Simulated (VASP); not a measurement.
All values below come from HSE06 screened hybrid, VASP's PBE PAW potentials (set 64) (plane waves; VASP).

A VASP calculation is set up with these files.

File POSCAR:
```
In32P33
23.9990430
  0.5000000097   0.0000000000   0.0000000000
  0.0000000000   0.5000000097   0.0000000000
  0.0000000000   0.0000000000   0.5000000097
In P
32 33
Cartesian
  0.2513413699   0.0011089926   0.4982757207
  0.3744377409   0.1273801576   0.0005480083
  0.3766137316   0.0012567395   0.1236204181
  0.0004711923   0.0003887449   0.4995239394
  0.1272807510   0.1271941905   0.4977235579
  0.2519416823   0.2518937443   0.4981584599
  0.3761750238   0.3760157332   0.4988305520
  0.1256767373   0.0030711252   0.1225627791
  0.2549014634   0.1277195845   0.1203049128
  0.3772141098   0.2520195704   0.1232061894
  0.2523612905   0.0031766521   0.2492153466
  0.3774123309   0.1275230151   0.2479902894
  0.3747718826   0.0005042365   0.3742912507
  0.0011193911   0.2511081288   0.4985799234
  0.1273603782   0.3741938391   0.0005227941
  0.0030282741   0.1256938049   0.1227419634
  0.1278021729   0.2547946232   0.1203590577
  0.2520002123   0.3777538912   0.1229795489
  0.4925903260   0.4926202336   0.2461201208
  0.0959320082   0.0958122519   0.2777182669
  0.2538632303   0.2544228644   0.2465629524
  0.3740332595   0.3740970893   0.2477849281
  0.1291132037   0.4931592499   0.3818313292
  0.2521123338   0.1258704558   0.3719037532
  0.3761789060   0.2511054105   0.3737352549
  0.0011650833   0.3764583588   0.1237974474
  0.0031649751   0.2523174615   0.2492355287
  0.1273524179   0.3776999956   0.2477648287
  0.4933529289   0.1290195020   0.3818864082
  0.1259235089   0.2519428576   0.3719389857
  0.2511674601   0.3761435304   0.3737535344
  0.0006171213   0.3746334338   0.3743790680
  0.3140507598   0.0624348878   0.0608759320
  0.4398341818   0.1887562197   0.0619690794
  0.4397134088   0.0644041977   0.1858942034
  0.0643382382   0.0644843842   0.0592002346
  0.1893515217   0.1892753177   0.0604455840
  0.3139359069   0.3140650605   0.0611810092
  0.4383872195   0.4382428648   0.0618684921
  0.1901150590   0.0691554496   0.1846061300
  0.3147973702   0.1894497392   0.1854124274
  0.4398454423   0.3131799367   0.1863445505
  0.3155569396   0.0646968318   0.3105461689
  0.4399282756   0.1893831455   0.3107421446
  0.4345886929   0.0622947586   0.4400459790
  0.0624159408   0.3138937823   0.0609181550
  0.1887025076   0.4399273380   0.0616875036
  0.0692940966   0.1899721955   0.1847972583
  0.1893007317   0.3151940504   0.1851243028
  0.3132733602   0.4398828519   0.1862522924
  0.0391302032   0.0390780180   0.3356983699
  0.1896719953   0.1895111571   0.3052351645
  0.3133621672   0.3133824939   0.3121979413
  0.4343807345   0.4342990352   0.3129694597
  0.1892693514   0.0643458239   0.4351635684
  0.3129267051   0.1888155477   0.4353091666
  0.4382089720   0.3128782692   0.4367597630
  0.0642918710   0.4399207868   0.1857527351
  0.0649128680   0.3154544274   0.3104025077
  0.1894056089   0.4398032390   0.3107099792
  0.0643755066   0.1892521978   0.4353153811
  0.1888569146   0.3127885448   0.4352616368
  0.3130116692   0.4380758633   0.4366368278
  0.0623048152   0.4344830840   0.4401119229
  0.1547017616   0.1544453263   0.2199258444
```

### INCAR
```
ENCUT  =  400
LCHARG  =  F
LMAXMIX  =  4   # l cut-off of mixed one-centre charges
LWAVE  =  F
ISIF  =  0
AEXX  =  0.25
SIGMA  =  0.05   # width (eV)
GGA  =  PE
ALGO  =  Normal
LHFCALC  =  T
LREAL  =  Auto
NELM  =  50   # most electronic steps
EDIFF  =  1E-5   # SCF stop (eV)
HFSCREEN  =  0.2
LASPH  =  T   # aspherical one-centre terms
PRECFOCK  =  Fast
SYSTEM  =  In32P33
NELMIN  =  4
ISYM  =  0
NELECT  =  260.0
ISMEAR  =  0   # Gaussian
PREC  =  Normal
```

KPOINTS:
```
Regular mesh
0
G
 1 1 1
0 0 0
```

POTCAR, in this order: In P (PBE.64 set). Program: vasp_gam. Read from the step before: WAVECAR.

The resulting files:

### OSZICAR
```
       N       E                     dE             d eps       ncg     rms          rms(c)
DAV:   1    -0.322337331264E+03   -0.32234E+03   -0.15066E+01   326   0.713E+00    0.125E+01
DAV:   2    -0.322503024425E+03   -0.16569E+00   -0.75985E-01   377   0.139E+00    0.843E+00
DAV:   3    -0.322466168071E+03    0.36856E-01   -0.34427E-02   404   0.337E-01    0.497E+00
DAV:   4    -0.322448973824E+03    0.17194E-01   -0.13839E-02   388   0.179E-01    0.275E+00
DAV:   5    -0.322443054882E+03    0.59189E-02   -0.42779E-03   369   0.943E-02    0.148E+00
DAV:   6    -0.322440859889E+03    0.21950E-02   -0.11250E-03   356   0.537E-02    0.783E-01
DAV:   7    -0.322440070993E+03    0.78890E-03   -0.38544E-04   361   0.322E-02    0.408E-01
DAV:   8    -0.322439794809E+03    0.27618E-03   -0.11282E-04   364   0.181E-02    0.210E-01
DAV:   9    -0.322439702101E+03    0.92708E-04   -0.42778E-05   289   0.115E-02    0.107E-01
DAV:  10    -0.322439674266E+03    0.27835E-04   -0.20364E-05   225   0.853E-03    0.511E-02
DAV:  11    -0.322439667479E+03    0.67863E-05   -0.85881E-06   193   0.545E-03
   1 F= -.32243967E+03 E0= -.32243967E+03  d E =-.137185E-15
```

**OUTCAR**
```
------------------------ aborting loop because EDIFF is reached ----------------------------------------
  volume of cell :     1727.79
      direct lattice vectors                 reciprocal lattice vectors
    11.999521733  0.000000000  0.000000000     0.083336655  0.000000000  0.000000000
     0.000000000 11.999521733  0.000000000     0.000000000  0.083336655  0.000000000
     0.000000000  0.000000000 11.999521733     0.000000000  0.000000000  0.083336655
  FREE ENERGIE OF THE ION-ELECTRON SYSTEM (eV)
  ---------------------------------------------------
  free  energy   TOTEN  =      -322.4396674793 eV

  energy  without entropy=     -322.4396674793  energy(sigma->0) =     -322.43966748

  exchange ACFDT corr.  =         0.00000000  see jH, gK, PRB 81, 115126
```
(Selected blocks of OUTCAR.)

**OUTCAR**
```
 val. band max:        3.2932116205   @ k =   0.0000   0.0000   0.0000

 cond. band min:       4.3851250044   @ k =   0.0000   0.0000   0.0000


 Fermi energy:         3.5802530256

 k-point     1 :       0.0000    0.0000    0.0000
  band No.  band energies     occupation
      1     -10.7848      2.00000
      2      -9.2467      2.00000
      3      -8.7347      2.00000
      4      -8.5815      2.00000
      5      -8.5802      2.00000
      6      -8.4808      2.00000
      7      -8.4797      2.00000
      8      -8.2324      2.00000
      9      -8.1605      2.00000
     10      -8.1596      2.00000
     11      -8.1296      2.00000
     12      -7.9005      2.00000
     13      -7.8990      2.00000
     14      -7.8831      2.00000
     15      -7.8791      2.00000
     16      -7.8727      2.00000
     17      -7.8651      2.00000
     18      -7.8628      2.00000
     19      -7.8418      2.00000
     20      -7.7722      2.00000
     21      -7.7713      2.00000
     22      -7.7702      2.00000
     23      -7.7469      2.00000
     24      -7.3410      2.00000
     25      -7.3341      2.00000
     26      -7.3330      2.00000
     27      -7.1379      2.00000
     28      -7.1366      2.00000
     29      -7.1282      2.00000
     30      -7.1147      2.00000
     31      -7.1120      2.00000
     32      -7.1049      2.00000
     33      -5.9721      2.00000
     34      -3.3906      2.00000
     35      -3.0515      2.00000
     36      -3.0509      2.00000
     37      -2.9893      2.00000
     38      -2.9862      2.00000
     39      -2.9698      2.00000
     40      -2.8560      2.00000
     41      -2.8538      2.00000
     42      -2.8533      2.00000
     43      -2.8081      2.00000
     44      -2.8079      2.00000
     45      -2.7874      2.00000
     46      -2.5497      2.00000
     47      -2.2800      2.00000
     48      -2.2254      2.00000
     49      -2.2235      2.00000
     50      -2.0632      2.00000
     51      -2.0623      2.00000
...
```

This is a single-point run: its electronic loop converged, but the atoms were held fixed and not relaxed with HSE06. The cell is charged, with a uniform compensating background. The supercell is sampled at Γ alone, which is coarse: total energies, pressure and levels can be off, energies of defects by several tenths of an eV. Unless said otherwise, spin-orbit coupling is left out, though it shifts the bands of the heavy elements here.

The cell is a supercell with a defect, built from InP (zinc blende): P_i, charge +1. The cell's shape comes from a PBE relaxation. The run is not spin-polarised, so no state with unpaired spins was tried.
